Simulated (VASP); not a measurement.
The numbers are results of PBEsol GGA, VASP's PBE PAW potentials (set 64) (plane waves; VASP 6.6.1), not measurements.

The input files of a VASP run:

File POSCAR:
```
H
1.0
  1.4387149778   0.0000000000   0.0000000000
  0.0000000000   1.4387149778   0.0000000000
  0.0000000000   0.0000000000   1.4387149778
H
1
Direct
  0.0000000000   0.0000000000   0.0000000000
```

KPOINTS:
```
k-points along high-symmetry lines
15
Line-mode
Reciprocal
  0.000000   0.000000   0.000000 ! GAMMA
  0.000000   0.500000   0.000000 ! X

  0.000000   0.500000   0.000000 ! X
  0.500000   0.500000   0.000000 ! M

  0.500000   0.500000   0.000000 ! M
  0.000000   0.000000   0.000000 ! GAMMA

  0.000000   0.000000   0.000000 ! GAMMA
  0.500000   0.500000   0.500000 ! R

  0.500000   0.500000   0.500000 ! R
  0.000000   0.500000   0.000000 ! X

  0.500000   0.500000   0.500000 ! R
  0.500000   0.500000   0.000000 ! M
```

INCAR:
```
! general
SYSTEM  =  H
PREC    =  Accurate
ENCUT   =  400
LREAL   =  .False.
LASPH   =  .True.
ICHARG  =  11

! electronic loop
EDIFF   =  1E-7
NELM    =  100
ALGO    =  Normal

! smearing
ISMEAR  =  0
SIGMA   =  0.05

! functional
GGA     =  PS

! output
LWAVE   =  .False.
LCHARG  =  .False.
LORBIT  =  11
```

POTCAR, in this order: H (PBE.64 set). Program: vasp_std. Read from the step before: CHGCAR.

The resulting files:

### OSZICAR
```
       N       E                     dE             d eps       ncg     rms          rms(c)
DAV:   1    -0.436865895250E+01   -0.43687E+01   -0.11756E+02   880   0.678E+01
DAV:   2    -0.437650888522E+01   -0.78499E-02   -0.78499E-02   940   0.260E+00
DAV:   3    -0.437650949361E+01   -0.60838E-06   -0.60824E-06   868   0.198E-02
DAV:   4    -0.437650949351E+01    0.95422E-10   -0.95776E-11   876   0.572E-05
DAV:   5    -0.437650949337E+01    0.14186E-09   -0.27207E-14   692   0.177E-07
DAV:   6    -0.437650949338E+01   -0.88001E-11   -0.86270E-14   596   0.527E-09
   1 F= -.43765095E+01 E0= -.43765095E+01  d E =-.244487E-07
```

File OUTCAR:
```
 val. band max:        3.2374808994   @ k =   0.1429   0.5000   0.1429

 cond. band min:       3.5582985929   @ k =   0.2143   0.5000   0.0000



 k-point     1 :       0.0000    0.0000    0.0000
  band No.  band energies     occupation
      1     -13.6072      2.00000
      2      49.8688      0.00000
      3      61.1879      0.00000
      4      61.1879      0.00000

 k-point     2 :       0.0000    0.0357    0.0000
  band No.  band energies     occupation
      1     -13.5176      2.00000
      2      49.1472      0.00000
      3      58.4908      0.00000
      4      61.2799      0.00000

 k-point     3 :       0.0000    0.0714    0.0000
  band No.  band energies     occupation
      1     -13.2489      2.00000
      2      46.8452      0.00000
      3      56.5931      0.00000
      4      61.5559      0.00000

 k-point     4 :       0.0000    0.1071    0.0000
  band No.  band energies     occupation
      1     -12.8017      2.00000
      2      43.3681      0.00000
      3      56.0392      0.00000
      4      62.0157      0.00000

 k-point     5 :       0.0000    0.1429    0.0000
  band No.  band energies     occupation
      1     -12.1758      2.00000
      2      39.4327      0.00000
      3      56.2073      0.00000
      4      62.6587      0.00000

 k-point     6 :       0.0000    0.1786    0.0000
  band No.  band energies     occupation
      1     -11.3754      2.00000
      2      35.4377      0.00000
      3      56.7459      0.00000
      4      63.4847      0.00000

 k-point     7 :       0.0000    0.2143    0.0000
  band No.  band energies     occupation
      1     -10.4015      2.00000
      2      31.5140      0.00000
      3      57.5368      0.00000
      4      64.4927      0.00000

 k-point     8 :       0.0000    0.2500    0.0000
  band No.  band energies     occupation
      1      -9.2546      2.00000
      2      27.7242      0.00000
      3      58.5370      0.00000
...
```

The density is held fixed in this step, so its total energy and stress have no physical meaning. With one electron per cell and no spin polarisation, the crystal is a metal: the "val. band max" and "cond. band min" are only the highest occupied and lowest empty levels among the sampled k-points, not the edges of a real gap.

The structure was generated: H was put into the simple-cubic type (Pm-3m), which need not be its known phase. It was relaxed first, which changed the volume by -11 %.
